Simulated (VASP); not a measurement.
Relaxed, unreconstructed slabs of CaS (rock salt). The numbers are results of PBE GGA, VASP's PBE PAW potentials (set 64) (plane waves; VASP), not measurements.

Slab and bulk use different k-meshes, so the surface energy is good to a few per cent at best.

Q: Order the faces (100) [12 atoms], (110) [16 atoms] by surface energy, lowest first.

A: (100) [12 atoms] (0.43 J/m²), (110) [16 atoms] (0.92 J/m²)

Runs of the series that failed, ran out of time, didn't relax or are held back are left out, and each face is given by its thickest slab.

The cell is a thin slab with vacuum, built from CaS (rock salt).
